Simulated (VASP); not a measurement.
VASP ran on this input.

### POSCAR
```
Na2S
1
    0.0000000000     3.2700000000     3.2700000000
    3.2700000000     0.0000000000     3.2700000000
    3.2700000000     3.2700000000     0.0000000000
Na S
2 1
Direct
  0.2500000000   0.2500000000   0.2500000000
  0.7500000000   0.7500000000   0.7500000000
  0.0000000000   0.0000000000   0.0000000000
```

**KPOINTS**
```
Automatic mesh
0
Gamma
5 5 5
0 0 0
```

INCAR:
```
SYSTEM = Na2S
PREC = Accurate
ENCUT = 400
EDIFF = 1E-6
NELM = 100
ALGO = Normal
LREAL = .FALSE.
LASPH = .TRUE.
ISMEAR = 0
SIGMA = 0.05
GGA = PE
LWAVE = .FALSE.
LCHARG = .FALSE.
ISIF = 2
LSORBIT = .TRUE.
MAGMOM = 0 0 0 0 0 0 0 0 0
GGA_COMPAT = .FALSE.
```

POTCAR, in this order: Na_pv S (PBE.64 set). Program: vasp_std.

The run wrote:

**standard output**
```
 POSCAR found type information on POSCAR NaS
 POSCAR found :  2 types and       3 ions
 Reading from existing POTCAR

 -----------------------------------------------------------------------------
|                                                                             |
|     EEEEEEE  RRRRRR   RRRRRR   OOOOOOO  RRRRRR      ###     ###     ###     |
|     E        R     R  R     R  O     O  R     R     ###     ###     ###     |
|     E        R     R  R     R  O     O  R     R     ###     ###     ###     |
|     EEEEE    RRRRRR   RRRRRR   O     O  RRRRRR       #       #       #      |
|     E        R   R    R   R    O     O  R   R                               |
|     E        R    R   R    R   O     O  R    R      ###     ###     ###     |
|     EEEEEEE  R     R  R     R  OOOOOOO  R     R     ###     ###     ###     |
|                                                                             |
|     ERROR: Noncollinear calculations require that VASP is compiled          |
|     without the flag -DNGXhalf and-DNGZhalf.                                |
|     You probably tried to run a noncollinear calculation                    |
|     (LNONCOLLINEAR=T) with the executable vasp_std. Use vasp_ncl            |
|     instead!                                                                |
|                                                                             |
|       ---->  I REFUSE TO CONTINUE WITH THIS SICK JOB ... BYE!!! <----       |
|                                                                             |
 -----------------------------------------------------------------------------
```

### Question
From input and log, find the fault in this run and mend it.

### Answer
The cause: LSORBIT needs the non-collinear program vasp_ncl. VASP stops with an error: ERROR: Noncollinear calculations require that VASP is compiled without the flag -DNGXhalf and-DNGZhalf. You probably tried to run a noncollinear calculation (LNONCOLLINEAR=T) with the executable vasp_std. Use vasp_ncl instead! ----> I REFUSE TO CONTINUE WITH THIS SICK JOB ... BYE!!! <---- To mend it, run vasp_ncl.

The mended run (PBE GGA with spin-orbit coupling, plane waves, VASP's PBE PAW potentials (set 64)) converges, and its OSZICAR ends with
```
   1 F= -.99757529E+01 E0= -.99757529E+01  d E =-.121557E-16  mag=     0.0000     0.0000     0.0000
```

The compound is Na2S in the antifluorite structure. The cell was not relaxed at this level.
